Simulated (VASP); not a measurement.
Computed with r2SCAN meta-GGA, VASP's PBE PAW potentials (set 64) (plane waves; VASP).

VASP input:

**POSCAR**
```
RuSi
9.4100130
  0.5000000194   0.0000000000   0.0000000000
  0.0000000000   0.5000000194   0.0000000000
  0.0000000000   0.0000000000   0.5000000194
Si Ru
4 4
Cart
  0.0810730903   0.1689269193   0.3310731000
  0.3310731000   0.0810730903   0.1689269193
  0.4189269290   0.4189269290   0.4189269290
  0.1689269193   0.3310731000   0.0810730903
  0.4350423268   0.3149577022   0.1850423172
  0.1850423172   0.4350423268   0.3149577022
  0.0649576925   0.0649576925   0.0649576925
  0.3149577022   0.1850423172   0.4350423268
```

**KPOINTS_OPT**
```
k-points along high-symmetry lines
8
Line-mode
Reciprocal
  0.000000   0.000000   0.000000 ! GAMMA
  0.000000   0.500000   0.000000 ! X

  0.000000   0.500000   0.000000 ! X
  0.500000   0.500000   0.000000 ! M

  0.500000   0.500000   0.000000 ! M
  0.000000   0.000000   0.000000 ! GAMMA

  0.000000   0.000000   0.000000 ! GAMMA
  0.500000   0.500000   0.500000 ! R

  0.500000   0.500000   0.500000 ! R
  0.000000   0.500000   0.000000 ! X

  0.500000   0.500000   0.500000 ! R
  0.500000   0.500000   0.000000 ! M

  0.500000   0.500000   0.000000 ! M
  0.500000   0.000000   0.000000 ! X_1
```

**INCAR**
```
METAGGA  =  R2SCAN
EDIFF  =  1E-7
LREAL  =  .FALSE.   ! projection in real space or not
LORBIT  =  11
ENCUT  =  400   ! plane-wave cut-off (eV)
LEFG  =  .TRUE.
ALGO  =  Normal   ! blocked Davidson
ISIF  =  2
ISMEAR  =  -5   ! tetrahedra, Bloechl
LMAXMIX  =  4   ! l cut-off of mixed one-centre charges
LASPH  =  .TRUE.
PREC  =  Accurate
LWAVE  =  .FALSE.
NELM  =  100
LMIXTAU  =  .TRUE.
SYSTEM  =  RuSi
LCHARG  =  .FALSE.
NEDOS  =  601   ! DOS grid
```

**KPOINTS**
```
K-points
0
gamma
  5 5 5
0 0 0
```

POTCAR, in this order: Si Ru_pv (PBE.64 set). Program: vasp_std.

The resulting files:

**OSZICAR**
```
       N       E                     dE             d eps       ncg     rms          rms(c)
DAV:   1     0.565534479153E+03    0.56553E+03   -0.36669E+04  1018   0.144E+03
DAV:   2    -0.128581023513E+03   -0.69412E+03   -0.67773E+03   989   0.455E+02
DAV:   3    -0.163777515107E+03   -0.35196E+02   -0.34636E+02  1171   0.917E+01
DAV:   4    -0.164518455682E+03   -0.74094E+00   -0.73802E+00  1132   0.122E+01
DAV:   5    -0.164535824870E+03   -0.17369E-01   -0.17364E-01  1310   0.185E+00    0.392E+01
DAV:   6    -0.144518875613E+03    0.20017E+02   -0.35690E+01  1028   0.418E+01    0.759E+00
DAV:   7    -0.141449944440E+03    0.30689E+01   -0.51736E+00  1045   0.144E+01    0.704E+00
DAV:   8    -0.141965533572E+03   -0.51559E+00   -0.73869E-01  1020   0.440E+00    0.270E+00
DAV:   9    -0.141991471387E+03   -0.25938E-01   -0.22138E-01  1059   0.248E+00    0.368E-01
DAV:  10    -0.142022305983E+03   -0.30835E-01   -0.63183E-02  1011   0.132E+00    0.241E-01
DAV:  11    -0.142030243315E+03   -0.79373E-02   -0.11675E-02  1030   0.643E-01    0.906E-02
DAV:  12    -0.142031172263E+03   -0.92895E-03   -0.17271E-03  1022   0.270E-01    0.567E-02
DAV:  13    -0.142031197207E+03   -0.24944E-04   -0.80725E-04  1032   0.175E-01    0.215E-02
DAV:  14    -0.142031346788E+03   -0.14958E-03   -0.30175E-04  1008   0.114E-01    0.917E-03
DAV:  15    -0.142031348442E+03   -0.16543E-05   -0.19816E-05  1164   0.327E-02    0.899E-03
DAV:  16    -0.142031345194E+03    0.32486E-05   -0.19532E-06   990   0.975E-03    0.583E-03
DAV:  17    -0.142031347006E+03   -0.18126E-05   -0.12259E-06   985   0.665E-03    0.243E-03
DAV:  18    -0.142031344896E+03    0.21104E-05   -0.18741E-06   994   0.102E-02    0.510E-04
DAV:  19    -0.142031345009E+03   -0.11309E-06   -0.13609E-07   545   0.231E-03    0.307E-04
DAV:  20    -0.142031345028E+03   -0.19274E-07   -0.18382E-08   545   0.848E-04
   1 F= -.14203135E+03 E0= -.14203135E+03  d E =0.000000E+00
       N       E                     dE             ncg
       N       E                     dE             ncg
       N       E                     dE             ncg
       N       E                     dE             ncg
       N       E                     dE             ncg
       N       E                     dE             ncg
```

OUTCAR:
```
------------------------ aborting loop because EDIFF is reached ----------------------------------------
  FORCE on cell =-STRESS in cart. coord.  units (eV):
  Direction    XX          YY          ZZ          XY          YZ          ZX
  --------------------------------------------------------------------------------------
  Total        0.0222767      0.0222767      0.0222767      0.0000000      0.0000000      0.0000000
  in kB        0.3426743      0.3426743      0.3426743      0.0000000      0.0000000      0.0000000
  external PRESSURE =       0.3426743 kB  Pullay stress =       0.0000000 kB
  volume of cell :      104.16
      direct lattice vectors                 reciprocal lattice vectors
     4.705006682  0.000000000  0.000000000     0.212539549  0.000000000  0.000000000
     0.000000000  4.705006682  0.000000000     0.000000000  0.212539549  0.000000000
     0.000000000  0.000000000  4.705006682     0.000000000  0.000000000  0.212539549
 POSITION                                       TOTAL-FORCE (eV/Angst)
 -----------------------------------------------------------------------------------
      0.76290      1.58960      3.11540         0.009463     -0.009463      0.009463
      3.11540      0.76290      1.58960         0.009463      0.009463     -0.009463
      3.94211      3.94211      3.94211        -0.009463     -0.009463     -0.009463
      1.58960      3.11540      0.76290        -0.009463      0.009463      0.009463
      4.09375      2.96376      1.74125         0.009142     -0.009142      0.009142
      1.74125      4.09375      2.96376         0.009142      0.009142     -0.009142
      0.61125      0.61125      0.61125        -0.009142     -0.009142     -0.009142
      2.96376      1.74125      4.09375        -0.009142      0.009142      0.009142
 -----------------------------------------------------------------------------------
    total drift:                                0.000001      0.000001      0.000000
  FREE ENERGIE OF THE ION-ELECTRON SYSTEM (eV)
  ---------------------------------------------------
  free  energy   TOTEN  =      -142.0313450284 eV

  energy  without entropy=     -142.0313450284  energy(sigma->0) =     -142.03134503

 total charge

# of ion       s       p       d       tot
------------------------------------------
    1        0.728   0.877   0.000   1.604
    2        0.728   0.877   0.000   1.604
    3        0.728   0.877   0.000   1.604
    4        0.728   0.877   0.000   1.604
    5        0.338   6.334   6.187  12.859
    6        0.338   6.334   6.187  12.859
    7        0.338   6.334   6.187  12.859
    8        0.338   6.334   6.187  12.859
--------------------------------------------------
tot          4.262  28.844  24.747  57.853

 Electric field gradients after diagonalization (V/A^2)
 (convention: |V_zz| > |V_xx| > |V_yy|)
----------------------------------------------------------------------
 ion       V_xx      V_yy      V_zz     asymmetry (V_yy - V_xx)/ V_zz
----------------------------------------------------------------------
   1      17.401    17.401   -34.802       0.000
   2      17.401    17.401   -34.802       0.000
   3      17.401    17.401   -34.802       0.000
   4      17.401    17.401   -34.802       0.000
   5     -50.428   -50.428   100.856       0.000
   6     -50.428   -50.428   100.856       0.000
   7     -50.428   -50.428   100.856       0.000
   8     -50.428   -50.428   100.856       0.000
```
(Selected blocks of OUTCAR.)

The compound is RuSi in the B20 structure. It was relaxed first.
